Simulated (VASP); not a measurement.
VASP runs on SiSnPd5 (space group P4/mmm) share one base input (PBEsol GGA, plane waves, VASP's PBE PAW potentials (set 64)) and change the settings named in each case.

**INCAR**
```
! general
SYSTEM   =  SiSnPd5
PREC     =  Accurate
ENCUT    =  300
LREAL    =  F
LASPH    =  T

! electronic loop
EDIFF    =  1E-6
NELM     =  100
ALGO     =  Normal
LMAXMIX  =  4

! smearing
ISMEAR   =  0
SIGMA    =  0.05

! functional
GGA      =  PS

! ions
ISIF     =  2

! output
LWAVE    =  F
LCHARG   =  F
```

**POSCAR**
```
SiSnPd5
1
    3.9816200000     0.0000000000     0.0000000000
    0.0000000000     3.9816200000     0.0000000000
    0.0000000000     0.0000000000     6.9375100000
Si Sn Pd
1 1 5
Direct
  0.0000000000   0.0000000000   0.5000000000
  0.5000000000   0.5000000000   0.0000000000
  0.0000000000   0.0000000000   0.0000000000
  0.5000000000   0.0000000000   0.7047900000
  0.5000000000   0.0000000000   0.2952100000
  0.0000000000   0.5000000000   0.7047900000
  0.0000000000   0.5000000000   0.2952100000
```

KPOINTS:
```
Regular mesh
0
Gamma
 7 7 4
```

POTCAR, in this order: Si Sn_d Pd (PBE.64 set). Program: vasp_std.

```
change                                                                                                                                                                          E(σ→0) (eV/atom)  pressure (GPa)  largest force (eV/Å)  −TS (eV)
------------------------------------------------------------------------------------------------------------------------------------------------------------------------------  ----------------  --------------  --------------------  --------
base run                                                                                                                                                                                 -6.3361           -4.02                 0.016   -0.0023
GGA removed, POTCAR Si Sn_d Pd (LDA.64 set)                                                                                                                                              -6.7711           -8.17                 0.027   -0.0026
GGA_COMPAT = .FALSE., LNONCOLLINEAR = .TRUE., LSORBIT = .TRUE., MAGMOM = 0.0 0.0 0.0 0.0 0.0 0.0 0.0 0.0 0.0 0.0 0.0 0.0 0.0 0.0 0.0 0.0 0.0 0.0 0.0 0.0 0.0, program vasp_ncl           -6.3669           -4.01                 0.018   -0.0024
KPOINTS 5×5×3 Γ-centred mesh                                                                                                                                                             -6.3393           -4.10                 0.020   -0.0029
```
 Energies of different potentials or functionals have different zeros. At this cut-off the stress carries a Pulay error, which pulls relaxed volumes low.

The structure comes from a computed database's SiSnPd5 entry (P4/mmm); how it stands against other phases isn't given here. The cell was not relaxed at this level, and it may have been scaled.
